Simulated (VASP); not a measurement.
Method: PBE GGA, VASP's PBE PAW potentials (set 64) (plane waves; VASP).

Gaps are without spin-orbit coupling. Cells are relaxed with plain PBE, without a dispersion correction, which leaves the layers of MoTe2 and PtS2 too far apart (c = 14.67 and 6.14 Å).

Problem. Order these relaxed crystals by band gap, smallest first: MoTe2, P6_3/mmc (194); AlAs, F-43m (216); PtS2, P-3m1 (164); FeS2, Pa-3 (205).

Solution. FeS2, Pa-3 (205) (0.45 eV), MoTe2, P6_3/mmc (194) (0.89 eV), PtS2, P-3m1 (164) (1.39 eV), AlAs, F-43m (216) (1.50 eV). The gap of PtS2 depends strongly on the layer spacing and is much smaller in the real, more tightly stacked bulk crystal, so its place holds for these relaxed cells only.
